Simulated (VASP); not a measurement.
# InSb (F-43m) under a change of volume, part 2 of 2

How do the elastic response and the band edges of InSb follow a change of volume?

VASP 6.6.1, plane waves and PAW; the level of theory is named at each step.

So far. Step 5 (Band edges, r2SCAN): The run ends at a pressure of 3.16 GPa.

## Step 6: Band edges, HSE06

Short lines in KPOINTS_OPT sample the zone centre along and across the axis, for masses, and the other valleys.

Level: HSE06; plane waves and PAW (In_d, Sb).

Contents of INCAR:

```
SYSTEM = InSb
PREC = Accurate
ENCUT = 450
EDIFF = 1E-06
NELM = 100
ISMEAR = 0
SIGMA = 0.02
LREAL = .FALSE.
ALGO = Normal
LHFCALC = .TRUE.
AEXX = 0.25
GGA = PE
HFSCREEN = 0.2
LASPH = .TRUE.
NBANDS = 14
PRECFOCK = Fast
LWAVE = .FALSE.
LCHARG = .FALSE.
KPAR = 4
```

Contents of POSCAR:

```
InSb
1.0
    0.0000000000      3.2112200918      3.2112200918
    3.2112200918      0.0000000000      3.2112200918
    3.2112200918      3.2112200918      0.0000000000
In Sb
1 1
Direct
    0.0000000000      0.0000000000      0.0000000000
    0.2500000000      0.2500000000      0.2500000000
```

Contents of KPOINTS:

```
Automatic mesh
0
Gamma
4 4 4
0 0 0
```

Contents of KPOINTS_OPT:

```
Line mode
6
Line-mode
Reciprocal
  0.00000000   0.00000000   0.00000000
  0.02555408   0.02555408   0.00000000

  0.00000000   0.00000000   0.00000000
 -0.00000000  -0.02555408  -0.02555408

  0.31000000   0.31000000   0.00000000
  0.50000000   0.50000000   0.00000000

  0.00000000   0.31000000   0.31000000
  0.00000000   0.50000000   0.50000000

  0.45000000   0.45000000   0.45000000
  0.50000000   0.50000000   0.50000000

  0.45000000   0.00000000   0.00000000
  0.50000000   0.00000000   0.00000000

  0.42500000   0.42500000   0.00000000
  0.42500000   0.45055408   0.02555408

  0.50000000   0.50000000   0.50000000
  0.48193054   0.51806946   0.50000000
```

The projector-augmented-wave data sets are In_d and Sb (PBE family, release 64).

On the command line:

```bash
$ mpirun -np 4 vasp_std
```

Log:

```text
[banner, memory and clock lines left out]
running    4 mpi-ranks, on    1 nodes
[...]
LDA part: xc-table for (Slater+PW92), standard interpolation
 found WAVECAR, reading the header
 POSCAR, INCAR and KPOINTS ok, starting setup
[...]
reading WAVECAR
 the WAVECAR file was read successfully
 initial charge from wavefunction
 entering main loop
       N       E                     dE             d eps       ncg     rms          rms(c)
DAV:   1    -0.832534993674E+01   -0.83253E+01   -0.23392E+00   272   0.145E+01    0.190E+01
DAV:   2    -0.834479316613E+01   -0.19443E-01   -0.64592E-02   264   0.227E+00    0.126E+01
DAV:   3    -0.834310055571E+01    0.16926E-02   -0.58300E-03   320   0.101E+00    0.795E+00
DAV:   4    -0.834237968103E+01    0.72087E-03   -0.46796E-04   276   0.293E-01    0.476E+00
DAV:   5    -0.834217028003E+01    0.20940E-03   -0.17169E-04   250   0.137E-01    0.285E+00
DAV:   6    -0.834211766887E+01    0.52611E-04   -0.43798E-05   268   0.700E-02    0.170E+00
DAV:   7    -0.834210618608E+01    0.11483E-04   -0.96326E-06   236   0.357E-02    0.102E+00
DAV:   8    -0.834210666354E+01   -0.47746E-06   -0.33888E-06   242   0.192E-02
   1 F= -.83421067E+01 E0= -.83421067E+01  d E =-.243484E-11
 Start KPOINTS_OPT (optional k-point list driver)
k-point batch [1-8\48]
       N       E                     dE             ncg
DAV:   1     0.446523290548E+03    0.28649E+03      224
DAV:   2    -0.686205170667E+03   -0.11327E+04      230
DAV:   3    -0.780923969125E+03   -0.94719E+02      266
DAV:   4    -0.785808596422E+03   -0.48846E+01      246
DAV:   5    -0.785927948027E+03   -0.11935E+00      312
DAV:   6    -0.785930669397E+03   -0.27214E-02      296
DAV:   7    -0.785930719363E+03   -0.49966E-04      312
DAV:   8    -0.785930720175E+03   -0.81261E-06      216
[...]
k-point batch [41-48\48]
       N       E                     dE             ncg
DAV:   1     0.235650133087E+03   -0.38881E+04      224
DAV:   2    -0.827110976988E+03   -0.10628E+04      248
DAV:   3    -0.901299217424E+03   -0.74188E+02      266
DAV:   4    -0.903597801182E+03   -0.22986E+01      316
DAV:   5    -0.903704110976E+03   -0.10631E+00      368
DAV:   6    -0.903706324472E+03   -0.22135E-02      330
DAV:   7    -0.903706379562E+03   -0.55089E-04      356
DAV:   8    -0.903706380295E+03   -0.73303E-06      252
```

Elapsed: 2.4 min, on 4 MPI ranks of Intel Xeon 6975P-C (Granite Rapids), shared host; peak memory 1.1 GiB; 8 min of CPU time.

Parts of OUTCAR (step 6):

```text
 POSITION                                       TOTAL-FORCE (eV/Angst)
 -----------------------------------------------------------------------------------
      0.00000      0.00000      0.00000         0.000000      0.000000      0.000000
      1.60561      1.60561      1.60561        -0.000000     -0.000000     -0.000000
 -----------------------------------------------------------------------------------
    total drift:                               -0.000136     -0.000073     -0.000076

  FREE ENERGIE OF THE ION-ELECTRON SYSTEM (eV)
  ---------------------------------------------------
  free  energy   TOTEN  =        -8.3421066635 eV

  energy  without entropy=       -8.3421066635  energy(sigma->0) =       -8.34210666

[... 1 part as in an earlier step ...]

[... 2 further parts left out ...]
[key lines of the parts left out:]
E-fermi :   5.0753
```

Read from the output:

| Property | Result |
| --- | --- |
| energy(sigma→0) of the program | -8.3421 eV |

## Step 7: All members

Hybrid runs start from orbitals of a short PBEsol run, not shown.

The other members went through these steps as far as the tables show, with the same cutoff and, step by step, the same mesh; 42 runs are not shown. The session took 2.6 core hours (wall time by ranks) on a shared machine.

```
volume over the relaxed volume  volume (Å³/atom)  pressure (GPa)  energy above the unstrained row (meV/atom)
                         0.940            32.594           3.076                                      18.877
                         0.955            33.114           2.207                                      10.309
                         0.970            33.634           1.406                                       4.452
                         0.985            34.154           0.673                                       1.086
                             1            34.674          -0.004                                       0.000
                         1.015            35.194          -0.618                                       1.003
                         1.030            35.715          -1.182                                       3.918
                         1.045            36.235          -1.694                                       8.582
                         1.060            36.755          -2.163                                      14.836
```

A cubic of the pressure in ln(V/V₀) through all rows has the slope −B at V₀: B = 43 GPa, and its curvature gives B′ = 4.9.

Band edges at TB-mBJ with spin-orbit coupling, counted from the valence-band top at Γ, spin-orbit pairs averaged:

```
volume over the relaxed volume  gap (eV)  conduction band at Γ (eV)  Δ or X valley along z (eV)  L valley along [111] (eV)  second valence level below the top (eV)  third valence level below the top (eV)
                         0.940     0.531                      0.531                       1.383                      0.915                                    0.000                                   0.713
                         0.955     0.438                      0.438                       1.408                      0.888                                    0.000                                   0.707
                         0.970     0.347                      0.347                       1.431                      0.862                                    0.000                                   0.702
                         0.985     0.257                      0.257                       1.452                      0.836                                    0.000                                   0.697
                             1     0.170                      0.170                       1.471                      0.811                                    0.000                                   0.692
                         1.015     0.085                      0.085                       1.489                      0.787                                    0.000                                   0.688
```

Band edges at r2SCAN, counted from the valence-band top at Γ:

```
volume over the relaxed volume  gap (eV)  conduction band at Γ (eV)  Δ or X valley along z (eV)  L valley along [111] (eV)  second valence level below the top (eV)  third valence level below the top (eV)
                         0.940     0.501                      0.502                       1.367                      0.920                                    0.000                                   0.000
                         0.955     0.402                      0.402                       1.390                      0.887                                    0.000                                   0.000
                         0.970     0.304                      0.305                       1.410                      0.856                                    0.000                                   0.000
                         0.985     0.208                      0.209                       1.429                      0.825                                    0.000                                   0.000
                             1     0.116                      0.116                       1.446                      0.794                                    0.000                                   0.000
```

Conduction masses, in electron masses (the axis is [001]):

```
volume over the relaxed volume  L [111] mass, longitudinal  L [111] mass, transverse along [1-10]
                         0.940                       1.743                                  0.097
                         0.955                       1.754                                  0.096
                         0.970                       1.757                                  0.096
                         0.985                       1.715                                  0.095
                             1                       1.749                                  0.094
```

Band edges at HSE06, counted from the valence-band top at Γ, with one row partly withheld:

```
volume over the relaxed volume  gap (eV)  conduction band at Γ (eV)  Δ or X valley along z (eV)  L valley along [111] (eV)  second valence level below the top (eV)  third valence level below the top (eV)
                         0.940     0.865                      0.865                       1.750                      1.304                                    0.000                                   0.000
                         0.955     0.757                      0.757                       1.772                      1.268                                    0.000                                   0.000
                         0.970     0.652                      0.652                       1.792                      1.232                                    0.000                                   0.000
                         0.985     0.549                      0.549                       1.810                      1.196                                    0.000                                   0.000
                             1         ?                          ?                       1.826                      1.162                                    0.000                                   0.000
                         1.015     0.350                      0.350                       1.841                      1.129                                    0.000                                   0.000
                         1.030     0.252                      0.252                       1.855                      1.095                                    0.000                                   0.000
                         1.045     0.158                      0.158                       1.866                      1.063                                    0.000                                   0.000
                         1.060     0.063                      0.063                       1.876                      1.031                                    0.000                                   0.000
```

## Step 8: Fit and prediction

The quantity to fit is the conduction level at Γ above the mean of the three top valence levels at HSE06: 0.865, 0.757, 0.652, 0.549, 0.350, 0.252, 0.158, 0.063 eV in the rows shown.

Fitting a parabola to the 8 known rows (u: logarithm of the volume ratio) gives E = 0.9998 u² − 6.663 u + 0.4485 in eV; the residuals are 3.6e-4 eV r.m.s.

At u = 0 this predicts 0.4485 eV.

## Step 9: Prediction against calculation

The calculation gives 0.4486 eV, so the prediction is 0.0001 eV too low.

## Step 10: Summary of results

* bulk modulus: 43 GPa
* gap of the unstrained cell, TB-mBJ with spin-orbit coupling: 0.17 eV
* gap of the unstrained cell, r2SCAN: 0.12 eV
* dE/d ln V of the conduction level at Γ above the mean of the three top valence levels, HSE06: -6.66 eV
* error of the predicted row: -0.1 meV

At TB-mBJ with spin-orbit coupling the lowest conduction valley is Γ throughout, and the gap runs between 0.09 and 0.53 eV. At r2SCAN the lowest conduction valley is Γ throughout, and the gap runs between 0.12 and 0.50 eV. At HSE06 the lowest conduction valley is Γ throughout, and the gap runs between 0.06 and 0.86 eV. At TB-mBJ with spin-orbit coupling the gap falls under 0.05 eV in some or all rows, where bands may have changed order, so 3 rows at and beyond those points are left out of its table. At r2SCAN the gap falls under 0.05 eV in some or all rows, where bands may have changed order, so 4 rows at and beyond those points are left out of its table. The gap at PBEsol is under 0.05 eV in some or all rows and is left out; the elastic columns come from such cells and can be uneven. Hole masses are left out throughout, since the top bands are degenerate or cross in many series; of conduction masses, those of the Γ, L and (for Si and Ge under (001) strain) Δ valleys are kept where they change by under an eighth between rows. TB-mBJ is a potential fitted for gaps; it has no energy functional, so its total energies and forces mean nothing, and its bands tend to come out too narrow. r2SCAN opens gaps somewhat over GGA but leaves them below measured values as a rule. HSE06 ran on a coarser mesh than the semilocal levels. Spin-orbit coupling is left out at r2SCAN and HSE06, so the valence splittings there lack it. Δ or X levels are the lowest on their line, refined by a parabola unless they lie at X; the gap is read from all points sampled and can differ from the lowest valley by some meV, or by tens of meV where strain moves the valence top off Γ. Temperature, zero-point motion and excitons are left out.

[Lines on the potential files, build, host, timing and source positions are cut from VASP's logs without a mark.]

[Logs are printed without paths, hosts, clocks, repeated set-up lines and the standing remarks that a program may print on its own settings, such as how far it seeks lower states.]

[Hosts, paths, dates, database ids (printed as entryN), source tags and the programs' standing remarks are cut or masked in the printed files.]

[In band tables of VASP the shares of atoms and orbitals are scaled to a sum of 1 inside the atoms' spheres.]
